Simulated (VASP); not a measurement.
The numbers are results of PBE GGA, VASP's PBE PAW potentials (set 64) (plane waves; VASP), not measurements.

Input for VASP

**INCAR**
```
LASPH  =  .True.
ISMEAR  =  0   # Gaussian
EDIFF  =  1E-6
ICHARG  =  11
LREAL  =  .False.
GGA  =  PE   # PBE
PREC  =  Accurate
ALGO  =  Normal   # blocked Davidson
SIGMA  =  0.05   # width (eV)
LCHARG  =  .False.
SYSTEM  =  ErN
ENCUT  =  500
LMAXMIX  =  6
LWAVE  =  .False.
NELM  =  100   # most electronic steps
```

KPOINTS:
```
k-points along high-symmetry lines
15
Line-mode
Reciprocal
  0.000000   0.000000   0.000000 ! GAMMA
  0.500000   0.000000   0.500000 ! X

  0.500000   0.000000   0.500000 ! X
  0.625000   0.250000   0.625000 ! U

  0.375000   0.375000   0.750000 ! K
  0.000000   0.000000   0.000000 ! GAMMA

  0.000000   0.000000   0.000000 ! GAMMA
  0.500000   0.500000   0.500000 ! L

  0.500000   0.500000   0.500000 ! L
  0.500000   0.250000   0.750000 ! W

  0.500000   0.250000   0.750000 ! W
  0.500000   0.000000   0.500000 ! X
```

File POSCAR:
```
ErN
1.0
  0.0000000000   2.4218051340   2.4218051340
  2.4218051340   0.0000000000   2.4218051340
  2.4218051340   2.4218051340   0.0000000000
Er N
1 1
direct
  0.0000000000   0.0000000000   0.0000000000
  0.5000000000   0.5000000000   0.5000000000
```

POTCAR, in this order: Er_3 N (PBE.64 set). Program: vasp_std. Read from the step before: CHGCAR.

Output of the run:

OUTCAR:
```
 ion  position               nearest neighbor table
   1  0.000  0.000  0.000-   2 2.42   2 2.42   2 2.42   2 2.42   2 2.42   2 2.42
   2  0.500  0.500  0.500-   1 2.42   1 2.42   1 2.42   1 2.42   1 2.42   1 2.42
  LATTYP: Found a face centered cubic cell.
 ALAT       =     4.8436102680
 Subroutine PRICEL returns:
 Original cell was already a primitive cell.
 Subroutine GETGRP returns: Found 48 space group operations
The static configuration has the point symmetry O_h .
The dynamic configuration has the point symmetry O_h .
 Subroutine INISYM returns: Found 48 space group operations
   k-points           NKPTS =     90   k-points in BZ     NKDIM =     90   number of bands    NBANDS=     11
   number of dos      NEDOS =    301   number of ions     NIONS =      2
   total plane-waves  NPLWV =  21952
   dimension x,y,z NGX =    28 NGY =   28 NGZ =   28
   dimension x,y,z NGXF=    56 NGYF=   56 NGZF=   56
   ions per type =               1   1
   PREC   = accura    normal or accurate (medium, high low for compatibility)
   ISTART =      0    job   : 0-new  1-cont  2-samecut
   ICHARG =     11    charge: 1-file 2-atom 10-const
   ISPIN  =      1    spin polarized calculation?
   LNONCOLLINEAR =      F non collinear calculations
   LSORBIT =      F    spin-orbit coupling
   INIWAV =      1    electr: 0-lowe 1-rand  2-diag
   ENCUT  =  500.0 eV  36.75 Ry    6.06 a.u.   6.24  6.24  6.24*2*pi/ulx,y,z
   NELM   =    100;   NELMIN=  2; NELMDL= -5     # of ELM steps
   EDIFF  = 0.1E-05   stopping-criterion for ELM
   LREAL  =      F    real-space projection
   NLSPLINE    = F    spline interpolate recip. space projectors
   LMAXMIX     =    6 max onsite mixed and CHGCAR
   VOSKOWN=      0    Vosko Wilk Nusair interpolation
   EDIFFG = 0.1E-04   stopping-criterion for IOM
   NSW    =      0    number of steps for IOM
   NBLOCK =      1;   KBLOCK =      1    inner block; outer block
   IBRION =     -1    ionic relax: 0-MD 1-quasi-New 2-CG
   NFREE  =      0    steps in history (QN), initial steepest desc. (CG)
   ISIF   =      2    stress and relaxation
   ISYM   =      2    0-nonsym 1-usesym 2-fastsym
   TEIN   =    0.0    initial temperature
   TEBEG  =    0.0;   TEEND  =   0.0 temperature during run
...
```

OSZICAR:
```
       N       E                     dE             d eps       ncg     rms          rms(c)
DAV:   1     0.374763429623E+02    0.37476E+02   -0.68117E+03  2991   0.131E+03
DAV:   2    -0.109109088346E+02   -0.48387E+02   -0.44740E+02  3297   0.386E+02
DAV:   3    -0.138069115963E+02   -0.28960E+01   -0.26767E+01  3315   0.769E+01
DAV:   4    -0.138739041666E+02   -0.66993E-01   -0.59702E-01  3153   0.608E+00
DAV:   5    -0.138757308316E+02   -0.18267E-02   -0.17737E-02  3104   0.601E-01
DAV:   6    -0.138757741757E+02   -0.43344E-04   -0.43158E-04  3078   0.776E-02
DAV:   7    -0.138757749578E+02   -0.78207E-06   -0.78197E-06  2793   0.881E-03
   1 F= -.13875775E+02 E0= -.13875389E+02  d E =-.772593E-03
```

File OUTCAR:
```
 val. band max:        3.9122064707   @ k =   0.0000   0.0000   0.0000

 cond. band min:       4.0340296826   @ k =   0.5000   0.0000   0.5000



 k-point     1 :       0.0000    0.0000    0.0000
  band No.  band energies     occupation
      1     -18.6036      2.00000
      2     -18.6036      2.00000
      3     -18.6036      2.00000
      4      -9.4211      2.00000
      5       3.9122      1.95091
      6       3.9122      1.95091
      7       3.9122      1.95090
      8       7.2151      0.00000
      9       7.2151      0.00000
     10       7.2151      0.00000
     11       7.6392      0.00000

 k-point     2 :       0.0357    0.0000    0.0357
  band No.  band energies     occupation
      1     -18.6181      2.00000
      2     -18.6075      2.00000
      3     -18.6075      2.00000
      4      -9.3884      2.00000
      5       3.7057      2.00000
      6       3.8790      1.99634
      7       3.8790      1.99634
      8       7.1464      0.00000
      9       7.3073      0.00000
     10       7.3073      0.00000
     11       7.7488      0.00000

 k-point     3 :       0.0714    0.0000    0.0714
  band No.  band energies     occupation
      1     -18.6600      2.00000
      2     -18.6191      2.00000
      3     -18.6191      2.00000
      4      -9.2948      2.00000
      5       3.2064      2.00000
      6       3.7923      2.00000
      7       3.7923      2.00000
      8       6.9537      0.00000
      9       7.5694      0.00000
     10       7.5699      0.00000
     11       7.9841      0.00000

 k-point     4 :       0.1071    0.0000    0.1071
  band No.  band energies     occupation
      1     -18.7248      2.00000
      2     -18.6377      2.00000
      3     -18.6377      2.00000
      4      -9.1530      2.00000
      5       2.6062      2.00000
      6       3.6800      2.00000
      7       3.6800      2.00000
      8       6.6695      0.00000
      9       7.9679      0.00000
     10       7.9745      0.00000
...
```

The 4f electrons are frozen in the core of the lanthanide potential, so 4f levels, which can set the real gap, and their magnetism are missing. The density is held fixed in this step, so its total energy and stress have no physical meaning.

The structure comes from a computed database's ErN entry (Fm-3m); how it stands against other phases isn't given here. It was relaxed first.
